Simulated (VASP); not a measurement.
Level of theory: LDA (Ceperley-Alder, Perdew-Zunger), VASP's LDA PAW potentials (set 64) (plane waves; VASP 6.6.1).

VASP input:

**POSCAR**
```
K3AuO
1
    5.2202100000     0.0000000000     0.0000000000
    0.0000000000     5.2202100000     0.0000000000
    0.0000000000     0.0000000000     5.2202100000
K Au O
3 1 1
Direct
  0.0000000000   0.5000000000   0.5000000000
  0.5000000000   0.0000000000   0.5000000000
  0.5000000000   0.5000000000   0.0000000000
  0.0000000000   0.0000000000   0.0000000000
  0.5000000000   0.5000000000   0.5000000000
```

**INCAR**
```
SYSTEM = K3AuO
PREC = Accurate; ENCUT = 400; LREAL = .FALSE.
LASPH = .TRUE.
EDIFF = 1E-6; NELM = 100; ALGO = Normal
LMAXMIX = 6
ISMEAR = -1; SIGMA = 0.02
ISIF = 2
LWAVE = .FALSE.; LCHARG = .FALSE.
```

File KPOINTS:
```
Automatic mesh
0
G
  5 5 5
```

POTCAR, in this order: K_sv Au O (LDA.64 set). Program: vasp_std.

What VASP printed:

### OSZICAR
```
       N       E                     dE             d eps       ncg     rms          rms(c)
DAV:   1     0.304698620816E+03    0.30470E+03   -0.18662E+04   536   0.125E+03
DAV:   2     0.336905965914E+01   -0.30133E+03   -0.29591E+03   676   0.396E+02
DAV:   3    -0.217751031032E+02   -0.25144E+02   -0.23883E+02   804   0.908E+01
DAV:   4    -0.229262842410E+02   -0.11512E+01   -0.11473E+01   716   0.167E+01
DAV:   5    -0.229714583178E+02   -0.45174E-01   -0.45166E-01   790   0.318E+00    0.120E+01
DAV:   6    -0.176729663424E+02    0.52985E+01   -0.29344E+01   622   0.201E+01    0.791E+00
DAV:   7    -0.173950965434E+02    0.27787E+00   -0.29827E+00   596   0.709E+00    0.646E+00
DAV:   8    -0.171671514262E+02    0.22795E+00   -0.69667E-01   676   0.358E+00    0.197E+00
DAV:   9    -0.171611530407E+02    0.59984E-02   -0.10897E-01   644   0.138E+00    0.501E-01
DAV:  10    -0.171596401450E+02    0.15129E-02   -0.51821E-02   616   0.659E-01    0.267E-01
DAV:  11    -0.171591304250E+02    0.50972E-03   -0.66158E-03   646   0.287E-01    0.780E-02
DAV:  12    -0.171591335573E+02   -0.31323E-05   -0.50259E-04   640   0.101E-01    0.775E-02
DAV:  13    -0.171591458418E+02   -0.12284E-04   -0.69494E-05   716   0.348E-02    0.185E-02
DAV:  14    -0.171591404028E+02    0.54389E-05   -0.11698E-04   640   0.296E-02    0.684E-03
DAV:  15    -0.171591389409E+02    0.14619E-05   -0.87915E-06   628   0.102E-02    0.258E-03
DAV:  16    -0.171591388322E+02    0.10875E-06   -0.74451E-07   314   0.309E-03
   1 F= -.17159139E+02 E0= -.17159139E+02  d E =-.479790E-08
```

File OUTCAR:
```
------------------------ aborting loop because EDIFF is reached ----------------------------------------
  FORCE on cell =-STRESS in cart. coord.  units (eV):
  Direction    XX          YY          ZZ          XY          YZ          ZX
  --------------------------------------------------------------------------------------
  Total       -2.2065909     -2.2065909     -2.2065909      0.0000000     -0.0000000      0.0000000
  in kB      -24.8524090    -24.8524090    -24.8524090      0.0000000     -0.0000000      0.0000000
  external PRESSURE =     -24.8524090 kB  Pullay stress =       0.0000000 kB
  volume of cell :      142.25
      direct lattice vectors                 reciprocal lattice vectors
     5.220210000  0.000000000  0.000000000     0.191563175  0.000000000  0.000000000
     0.000000000  5.220210000  0.000000000     0.000000000  0.191563175  0.000000000
     0.000000000  0.000000000  5.220210000     0.000000000  0.000000000  0.191563175
 POSITION                                       TOTAL-FORCE (eV/Angst)
 -----------------------------------------------------------------------------------
      0.00000      2.61010      2.61010         0.000000      0.000000      0.000000
      2.61010      0.00000      2.61010         0.000000      0.000000      0.000000
      2.61010      2.61010      0.00000         0.000000      0.000000      0.000000
      0.00000      0.00000      0.00000         0.000000      0.000000      0.000000
      2.61010      2.61010      2.61010         0.000000      0.000000      0.000000
 -----------------------------------------------------------------------------------
    total drift:                                0.000000      0.000000      0.000000
  FREE ENERGIE OF THE ION-ELECTRON SYSTEM (eV)
  ---------------------------------------------------
  free  energy   TOTEN  =       -17.1591388322 eV

  energy  without entropy=      -17.1591388274  energy(sigma->0) =      -17.15913883
```
(Selected blocks of OUTCAR.)

At this cut-off the stress carries a Pulay error, which pulls relaxed volumes low.

The structure comes from a computed database's K3AuO entry (Pm-3m); how it stands against other phases isn't given here. The cell was not relaxed at this level.
